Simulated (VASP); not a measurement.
The input files of a VASP run:

INCAR:
```
SYSTEM = NaI
PREC = Accurate
ENCUT = 400
EDIFF = 1E-6
NELM = 100
ALGO = Normal
LREAL = .FALSE.
LASPH = .TRUE.
ISMEAR = 0
SIGMA = 0.05
GGA = PE
LMAXMIX = 4
LWAVE = .FALSE.
LCHARG = .FALSE.
ISIF = 2
IBRION = 2
NSW = 40
EDIFFG = 0.01
```

### KPOINTS
```
Automatic mesh
0
Gamma
6 6 6
0 0 0
```

File POSCAR:
```
NaI
1
    0.0000000000     3.2350000000     3.2350000000
    3.2350000000     0.0000000000     3.2350000000
    3.2350000000     3.2350000000     0.0000000000
Na I
1 1
Direct
 -0.0108191654   0.0108191654   0.0262751159
  0.5000000000   0.5000000000   0.5000000000
```

POTCAR, in this order: Na_pv I (PBE.64 set). Program: vasp_std.

Question: One choice in this input is risky. Which, and does it do harm here?

Answer: The risk: EDIFFG is positive. Here it does no harm: the run (PBE GGA, plane waves, VASP's PBE PAW potentials (set 64)) converges to the same energy and pressure as with the safe setting.
OSZICAR:
```
       N       E                     dE             d eps       ncg     rms          rms(c)
DAV:   1     0.689287733988E+02    0.68929E+02   -0.54379E+03  1496   0.104E+03
DAV:   2     0.495150812324E+00   -0.68434E+02   -0.64092E+02  1571   0.214E+02
DAV:   3    -0.527841538891E+01   -0.57736E+01   -0.57450E+01  1860   0.630E+01
DAV:   4    -0.544096527337E+01   -0.16255E+00   -0.16248E+00  1760   0.111E+01
DAV:   5    -0.544526616333E+01   -0.43009E-02   -0.43008E-02  1810   0.185E+00    0.165E+00
DAV:   6    -0.538357138752E+01    0.61695E-01   -0.87151E-02  1721   0.196E+00    0.113E+00
DAV:   7    -0.537465626790E+01    0.89151E-02   -0.73915E-02  1727   0.167E+00    0.592E-01
DAV:   8    -0.537673844239E+01   -0.20822E-02   -0.52068E-03  1532   0.693E-01    0.153E-01
DAV:   9    -0.537670563052E+01    0.32812E-04   -0.14252E-04  1697   0.132E-01    0.424E-02
DAV:  10    -0.537672273201E+01   -0.17101E-04   -0.41725E-05  1700   0.790E-02    0.691E-03
DAV:  11    -0.537672313071E+01   -0.39870E-06   -0.46085E-06  1640   0.248E-02
   1 F= -.53767231E+01 E0= -.53767231E+01  d E =-.537672E+01
       N       E                     dE             d eps       ncg     rms          rms(c)
DAV:   1    -0.537785155582E+01   -0.11288E-02   -0.16109E-01  1685   0.309E+00    0.452E-02
DAV:   2    -0.537810250433E+01   -0.25095E-03   -0.25958E-03  1529   0.487E-01    0.162E-02
DAV:   3    -0.537810601410E+01   -0.35098E-05   -0.58112E-05  1789   0.811E-02    0.910E-03
DAV:   4    -0.537810514903E+01    0.86506E-06   -0.61413E-06  1568   0.214E-02
   2 F= -.53781051E+01 E0= -.53781051E+01  d E =-.138202E-02
       N       E                     dE             d eps       ncg     rms          rms(c)
DAV:   1    -0.537904079125E+01   -0.93478E-03   -0.14519E+00  1682   0.933E+00    0.137E-01
DAV:   2    -0.538137088781E+01   -0.23301E-02   -0.24114E-02  1520   0.148E+00    0.478E-02
DAV:   3    -0.538140584669E+01   -0.34959E-04   -0.56273E-04  1775   0.256E-01    0.271E-02
DAV:   4    -0.538139956697E+01    0.62797E-05   -0.57326E-05  1643   0.723E-02    0.800E-03
DAV:   5    -0.538140089129E+01   -0.13243E-05   -0.87711E-06  1619   0.213E-02    0.720E-03
DAV:   6    -0.538140101095E+01   -0.11966E-06   -0.26335E-07   802   0.584E-03
   3 F= -.53814010E+01 E0= -.53814010E+01  d E =-.467788E-02
```

The compound is NaI in the rock salt structure. In the starting cell atoms are displaced from their ideal sites.
